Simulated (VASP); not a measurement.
# PmN (F-43m) in VASP: single point with PBE+U

Aim: the single point of PmN with PBE+U.

Program: VASP 6.6.1. These are calculated values, not measurements. Logs are shortened: lines on timing, memory, paths and dates and some standing lists are left out, and cuts for length are marked.

## 1. The cell of the first run

Symmetry: F-43m, No. 216, cubic system. The conventional cell has a = 5.445 Å, b = 5.445 Å, c = 5.445 Å, α = 90.00°, β = 90.00°, γ = 90.00°. Within 3.1 Å of Pm (site symmetry -43m) lie 4 N at 2.36 Å. N (site symmetry -43m) has 4 Pm at 2.36 Å within 3.1 Å.

## 2. Single point, PBE+U

The input, INCAR:

```
SYSTEM = PmN
  PREC = Accurate
  ENCUT = 600
  EDIFF = 1E-6
  ISMEAR = 0
  SIGMA = 0.05
  LREAL = .FALSE.
  LASPH = .TRUE.
  NELM = 200
  ALGO = Normal
  ISIF = 2
  LWAVE = .FALSE.
  LCHARG = .TRUE.
  LMAXMIX = 6
  LDAU = .TRUE.
  LDAUTYPE = 2
  LDAUL = 3 -1
  LDAUU = 6 0
  LDAUJ = 0 0
  LDAUPRINT = 1
  GGA = PE
  LELF = .TRUE.
  LVHAR = .TRUE.
  NBANDS = 17
  GGA_COMPAT = .FALSE.
```

The input, KPOINTS:

```
Automatic mesh
0
G
  8 8 8
  0 0 0
```

The input, POSCAR:

```
PmN
1.0
    0.0000000000      2.7226523385      2.7226523385
    2.7226523385      0.0000000000      2.7226523385
    2.7226523385      2.7226523385      0.0000000000
Pm N
1 1
Direct
    0.0000000000      0.0000000000      0.0000000000
    0.2500000000      0.2500000000      0.2500000000
```

Potentials or basis: VASP PAW PBE potentials, release 64 (Pm, N).

Launch:

```bash
> cat potpaw_PBE.64/Pm/POTCAR potpaw_PBE.64/N/POTCAR > POTCAR
> mpirun -np 1 vasp_std > vasp.out
```

OUTCAR:

```text
SYSTEM = PmN
   PREC = Accurate
   ENCUT = 600
   EDIFF = 1E-6
   ISMEAR = 0
   LREAL = .FALSE.
   LASPH = .TRUE.
   NELM = 200
   ISIF = 2
   GGA = PE

 ion  position               nearest neighbor table
   1  0.000  0.000  0.000-   2 2.36   2 2.36   2 2.36   2 2.36
   2  0.250  0.250  0.250-   1 2.36   1 2.36   1 2.36   1 2.36

  LATTYP: Found a face centered cubic cell.
 ALAT       =     5.4453046770

  Lattice vectors:

 A1 = (   0.0000000000,   2.7226523385,   2.7226523385)
 A2 = (   2.7226523385,   0.0000000000,   2.7226523385)
 A3 = (   2.7226523385,   2.7226523385,   0.0000000000)

Analysis of symmetry for initial positions (statically):
=====================================================================
 Subroutine PRICEL returns:
 Original cell was already a primitive cell.

 Routine SETGRP: Setting up the symmetry group for a
 face centered cubic supercell.

 Subroutine GETGRP returns: Found 24 space group operations
 (whereof 24 operations were pure point group operations)
 out of a pool of 48 trial point group operations.

The static configuration has the point symmetry T_d .

Analysis of symmetry for dynamics (positions and initial velocities):
=====================================================================
 Subroutine PRICEL returns:
 Original cell was already a primitive cell.

 Routine SETGRP: Setting up the symmetry group for a
 face centered cubic supercell.

 Subroutine GETGRP returns: Found 24 space group operations
 (whereof 24 operations were pure point group operations)
 out of a pool of 48 trial point group operations.
[... 172 lines left out ...]
  o =  0.0121  v =  0.0000  0.0000  0.0000  0.0000  0.0000  0.0000  0.0000 -0.0008 -0.0000  0.0011  0.0000 -0.7906 -0.0008 -0.6124      0.0000  0.0000  0.0000  0.0000  0.0000  0.0000  0.0000  0.0000  0.0000  0.0000  0.0000  0.0000  0.0000  0.0000
  o =  0.0121  v =  0.0000  0.0000  0.0000  0.0000  0.0000  0.0000  0.0000  0.6124  0.0000 -0.7906  0.0000 -0.0011 -0.0000 -0.0008      0.0000  0.0000  0.0000  0.0000  0.0000  0.0000  0.0000  0.0000  0.0000  0.0000  0.0000  0.0000  0.0000  0.0000
  o =  0.0121  v =  0.6124  0.0000 -0.7906  0.0000 -0.0011 -0.0000 -0.0008  0.0000  0.0000  0.0000  0.0000  0.0000  0.0000  0.0000      0.0000  0.0000  0.0000  0.0000  0.0000  0.0000  0.0000  0.0000  0.0000  0.0000  0.0000  0.0000  0.0000  0.0000
  o =  0.3300  v =  0.0000  0.0000  0.0000  0.0000  0.0000  0.0000  0.0000 -0.0303  0.0000 -0.0235  0.9414 -0.2053 -0.0000  0.2650      0.0000  0.0000  0.0000  0.0000  0.0000  0.0000  0.0000  0.0000  0.0000  0.0000  0.0000  0.0000  0.0000  0.0000
  o =  0.3300  v = -0.0303  0.0000 -0.0235  0.9414 -0.2053 -0.0000  0.2650  0.0000  0.0000  0.0000  0.0000  0.0000  0.0000  0.0000      0.0000  0.0000  0.0000  0.0000  0.0000  0.0000  0.0000  0.0000  0.0000  0.0000  0.0000  0.0000  0.0000  0.0000
  o =  0.3300  v =  0.0237 -0.0000  0.0183 -0.3343 -0.5769 -0.0000  0.7447  0.0000  0.0000  0.0000  0.0000  0.0000  0.0000  0.0000      0.0000  0.0000  0.0000  0.0000  0.0000  0.0000  0.0000  0.0000  0.0000  0.0000  0.0000  0.0000  0.0000  0.0000
  o =  0.3300  v =  0.0000  0.0000  0.0000  0.0000  0.0000  0.0000  0.0000  0.7896 -0.0000  0.6116  0.0461  0.0094  0.0000 -0.0121      0.0000  0.0000  0.0000  0.0000  0.0000  0.0000  0.0000  0.0000  0.0000  0.0000  0.0000  0.0000  0.0000  0.0000
  o =  0.3300  v =  0.7896 -0.0000  0.6116  0.0461  0.0094  0.0000 -0.0121  0.0000  0.0000  0.0000  0.0000  0.0000  0.0000  0.0000      0.0000  0.0000  0.0000  0.0000  0.0000  0.0000  0.0000  0.0000  0.0000  0.0000  0.0000  0.0000  0.0000  0.0000
  o =  0.3300  v =  0.0000  0.0000  0.0000  0.0000  0.0000  0.0000  0.0000  0.0237 -0.0000  0.0183 -0.3343 -0.5769 -0.0000  0.7447      0.0000  0.0000  0.0000  0.0000  0.0000  0.0000  0.0000  0.0000  0.0000  0.0000  0.0000  0.0000  0.0000  0.0000
  o =  0.9727  v = -0.0000  1.0000  0.0000 -0.0000 -0.0000  0.0000 -0.0000  0.0000  0.0000  0.0000  0.0000  0.0000  0.0000  0.0000      0.0000  0.0000  0.0000  0.0000  0.0000  0.0000  0.0000  0.0000  0.0000  0.0000  0.0000  0.0000  0.0000  0.0000
  o =  0.9727  v =  0.0000  0.0000  0.0000  0.0000  0.0000  0.0000  0.0000 -0.0000  1.0000  0.0000 -0.0000 -0.0000  0.0000 -0.0000      0.0000  0.0000  0.0000  0.0000  0.0000  0.0000  0.0000  0.0000  0.0000  0.0000  0.0000  0.0000  0.0000  0.0000

 number of electron      19.9999999 magnetization

 Free energy of the ion-electron system (eV)
  ---------------------------------------------------
  ext. energy  EPLUGINS =         0.00000000
  ---------------------------------------------------
  free energy    TOTEN  =       -10.53338820 eV

  energy without entropy =      -10.52205269  energy(sigma->0) =      -10.52772044

 E-fermi :   5.4940     XC(G=0): -10.1189

 val. band max:        5.4857727126   @ k =   0.1250   0.1250   0.0000
 cond. band min:       5.5129771743   @ k =  -0.3750   0.5000   0.1250
 fundamental gap:      0.0272044617
 Fermi energy:         5.4939879392

 k-point     1 :       0.0000    0.0000    0.0000
  band No.  band energies     occupation
      1     -32.8913      2.00000
      2     -12.9789      2.00000
      3     -12.9789      2.00000
      4     -12.9789      2.00000
      5      -7.4683      2.00000
      6       1.9608      2.00000
[... 457 lines left out ...]
      4     -13.1619      2.00000
      5      -6.3482      2.00000
      6       1.8163      2.00000
[... 9 lines left out ...]
     16       8.0642      0.00000
     17       9.1647      0.00000

 [... further k-points ...]
[... 5 lines left out ...]
  --------------------------------------------------------------------------------------
  -------------------------------------------------------------------------------------
  Total       -1.0868468     -1.0868468     -1.0868468      0.0000000      0.0000000      0.0000000
  in kB      -43.1392259    -43.1392259    -43.1392259      0.0000000      0.0000000      0.0000000
  external PRESSURE =     -43.1392259 kB  Pullay stress =       0.0000000 kB

 VOLUME and BASIS-vectors are now :
 -----------------------------------------------------------------------------
  energy-cutoff  :      600.00
  volume of cell :       40.37
      direct lattice vectors                 reciprocal lattice vectors
     0.000000000  2.722652339  2.722652339    -0.183644453  0.183644453  0.183644453
     2.722652339  0.000000000  2.722652339     0.183644453 -0.183644453  0.183644453
     2.722652339  2.722652339  0.000000000     0.183644453  0.183644453 -0.183644453

 POSITION                                       TOTAL-FORCE (eV/Angst)
 -----------------------------------------------------------------------------------
      0.00000      0.00000      0.00000         0.000000      0.000000     -0.000000
      1.36133      1.36133      1.36133        -0.000000     -0.000000      0.000000
 -----------------------------------------------------------------------------------
    total drift:                                0.000000      0.000000      0.000000

  FREE ENERGIE OF THE ION-ELECTRON SYSTEM (eV)
  ---------------------------------------------------
  free  energy   TOTEN  =       -10.5333882003 eV

  energy  without entropy=      -10.5220526864  energy(sigma->0) =      -10.52772044
```

Run time: 27 s. Hardware: 1 thread of Intel Xeon (Emerald Rapids), shared host; peak memory 0.19 GiB.

Results:

```yaml
Free_energy: -10.5334 eV
Pressure: -4.3 GPa
Band_gap_on_the_k_mesh: zero (bands 10 and 11 overlap by 0.05 eV)
```

Levels at points of the mesh, in eV from the Fermi level:
```tsv
k point	band 6	band 7	band 8	band 9	band 10	band 11	band 12	band 13	band 14	band 15
(0.00, 0.00, 0.00)	-3.53	-2.96	-2.96	-2.96	0.03	0.03	0.03	1.05	2.38	2.38
(0.50, 0.00, 0.00)	-3.59	-2.40	-2.40	-2.02	-0.15	0.11	0.11	2.14	2.14	2.39
(0.50, 0.50, 0.00)	-4.10	-3.02	-1.21	-1.21	-0.04	0.07	0.07	1.47	2.15	2.42
```

Eigenvalues of the final occupation matrices:
| site | spin | trace | eigenvalues |
| --- | --- | --- | --- |
| site 1 f | 1 | 2.00 | 0.01 0.01 0.01 0.33 0.33 0.33 0.97 |
| site 1 f | 2 | 2.00 | 0.01 0.01 0.01 0.33 0.33 0.33 0.97 |

Caveat: the cell stands under tension; spin-orbit coupling is left out, which moves the levels of the heavy elements; U without spin polarisation on a metal has little footing. Spin polarisation is off, so any magnetic state and its effect on volume and gap are missing.

The gap in the log of VASP goes by the Fermi energy; the results here count the filled bands.